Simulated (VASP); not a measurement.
Computed with rev-vdW-DF2, VASP's PBE PAW potentials (set 64) (plane waves; VASP 6.6.1).

A VASP calculation is set up with these files.

File POSCAR:
```
NbN
3.1142670
  0.0000000000   0.7071067506   0.7071067506
  0.7071067506   0.0000000000   0.7071067506
  0.7071067506   0.7071067506   0.0000000000
Nb N
1 1
Cartesian
  0.0000000000   0.0000000000   0.0000000000
  0.7071067506   0.7071067506   0.7071067506
```

**KPOINTS**
```
Automatic mesh
0
Gamma
16 16 16
0 0 0
```

### INCAR
```
AGGAC = 0.0
ZAB_VDW = -1.8867
ALGO = Normal
LWAVE = .FALSE.
ISMEAR = -5   # tetrahedra, Bloechl
EDIFF = 1E-7   # SCF stop (eV)
LASPH = .TRUE.   # aspherical one-centre terms
ENCUT = 520
PREC = Accurate
PARAM1 = 0.1234568
NEDOS = 601   # DOS grid
PARAM2 = 0.7114
ISIF = 2   # forces and stress, cell fixed
LCHARG = .TRUE.
LORBIT = 11   # lm-projected
LMAXMIX = 4   # l cut-off of mixed one-centre charges
GGA = MK
NELM = 100   # most electronic steps
SYSTEM = NbN
LUSE_VDW = .TRUE.
LREAL = .FALSE.   # projection in real space or not
```

POTCAR, in this order: Nb_sv N (PBE.64 set). Program: vasp_std.

What VASP printed:

File OSZICAR:
```
       N       E                     dE             d eps       ncg     rms          rms(c)
DAV:   1     0.171489236055E+03    0.17149E+03   -0.10468E+04  3778   0.146E+03
DAV:   2    -0.106290449063E+02   -0.18212E+03   -0.17664E+03  4428   0.501E+02
DAV:   3    -0.201627741086E+02   -0.95337E+01   -0.93126E+01  5256   0.988E+01
DAV:   4    -0.207219232627E+02   -0.55915E+00   -0.55793E+00  5698   0.238E+01
DAV:   5    -0.207425094626E+02   -0.20586E-01   -0.20585E-01  5557   0.345E+00    0.128E+01
DAV:   6    -0.174061296368E+02    0.33364E+01   -0.16284E+01  6042   0.386E+01    0.466E+00
DAV:   7    -0.172470429701E+02    0.15909E+00   -0.91788E-01  5516   0.106E+01    0.275E+00
DAV:   8    -0.172341214960E+02    0.12921E-01   -0.18900E-01  5139   0.466E+00    0.883E-01
DAV:   9    -0.172299271752E+02    0.41943E-02   -0.36341E-02  5254   0.197E+00    0.445E-01
DAV:  10    -0.172300845457E+02   -0.15737E-03   -0.20584E-03  5474   0.587E-01    0.166E-01
DAV:  11    -0.172299774033E+02    0.10714E-03   -0.74606E-04  4737   0.269E-01    0.388E-02
DAV:  12    -0.172299742792E+02    0.31241E-05   -0.44983E-05  4939   0.818E-02    0.706E-03
DAV:  13    -0.172299742548E+02    0.24437E-07   -0.26427E-06  6244   0.215E-02    0.584E-03
DAV:  14    -0.172299746223E+02   -0.36750E-06   -0.19086E-07  3080   0.653E-03    0.166E-03
DAV:  15    -0.172299745276E+02    0.94702E-07   -0.51749E-08  2535   0.374E-03
   1 F= -.17229975E+02 E0= -.17229975E+02  d E =0.000000E+00
```

**OUTCAR**
```
------------------------ aborting loop because EDIFF is reached ----------------------------------------
  FORCE on cell =-STRESS in cart. coord.  units (eV):
  Direction    XX          YY          ZZ          XY          YZ          ZX
  --------------------------------------------------------------------------------------
  Total        0.0084987      0.0084987      0.0084987      0.0000000     -0.0000000     -0.0000000
  in kB        0.6375443      0.6375443      0.6375443      0.0000000     -0.0000000     -0.0000000
  external PRESSURE =       0.6375443 kB  Pullay stress =       0.0000000 kB
  volume of cell :       21.36
      direct lattice vectors                 reciprocal lattice vectors
     0.000000000  2.202119219  2.202119219    -0.227054010  0.227054010  0.227054010
     2.202119219  0.000000000  2.202119219     0.227054010 -0.227054010  0.227054010
     2.202119219  2.202119219  0.000000000     0.227054010  0.227054010 -0.227054010
  FREE ENERGIE OF THE ION-ELECTRON SYSTEM (eV)
  ---------------------------------------------------
  free  energy   TOTEN  =       -17.2299745276 eV

  energy  without entropy=      -17.2299745276  energy(sigma->0) =      -17.22997453

 total charge

# of ion       s       p       d       tot
------------------------------------------
    1        2.149   6.052   2.443  10.644
    2        1.236   2.519   0.000   3.755
--------------------------------------------------
tot          3.385   8.571   2.443  14.399
```
(Selected blocks of OUTCAR.)

File OUTCAR:
```
 val. band max:       13.8780727937   @ k =   0.3125   0.0000   0.0000

 cond. band min:      13.6578491447   @ k =   0.0000   0.0000   0.0000


 Fermi energy:        13.7688162517

 k-point     1 :       0.0000    0.0000    0.0000
  band No.  band energies     occupation
      1     -42.5969      2.00000
      2     -18.2748      2.00000
      3     -18.2748      2.00000
      4     -18.2748      2.00000
      5      -3.7118      2.00000
      6      10.4725      2.00000
      7      10.4725      2.00000
      8      10.4725      2.00000
      9      11.7885      2.00000
     10      11.7885      2.00000
     11      11.7885      2.00000
     12      13.6578      0.96885
     13      13.6579      0.16308

 k-point     2 :       0.0625    0.0000    0.0000
  band No.  band energies     occupation
      1     -42.5920      2.00000
      2     -18.3173      2.00000
      3     -18.2783      2.00000
      4     -18.2783      2.00000
      5      -3.6273      2.00000
      6      10.0010      2.00000
      7      10.1117      2.00000
      8      10.1117      2.00000
      9      11.9366      2.00000
     10      11.9366      2.00000
     11      12.0472      2.00000
     12      14.0578     -0.08609
     13      14.0578      0.00147

 k-point     3 :       0.1250    0.0000    0.0000
  band No.  band energies     occupation
      1     -42.5779      2.00000
      2     -18.4364      2.00000
      3     -18.2883      2.00000
      4     -18.2883      2.00000
      5      -3.3847      2.00000
      6       9.0749      2.00000
      7       9.4020      2.00000
      8       9.4020      2.00000
      9      12.2612      2.00000
     10      12.2612      2.00000
     11      12.4380      2.00000
     12      14.9922      0.00000
     13      14.9922      0.00000

 k-point     4 :       0.1875    0.0000    0.0000
  band No.  band energies     occupation
      1     -42.5567      2.00000
      2     -18.6103      2.00000
      3     -18.3031      2.00000
...
```

For a metal the tetrahedron method with Blöchl corrections gives inexact stress and forces.

The compound is NbN in the rock salt structure, the cubic δ form, which competes with hexagonal ones. It was relaxed first. VASP warned that the highest band is occupied, so more bands are needed.
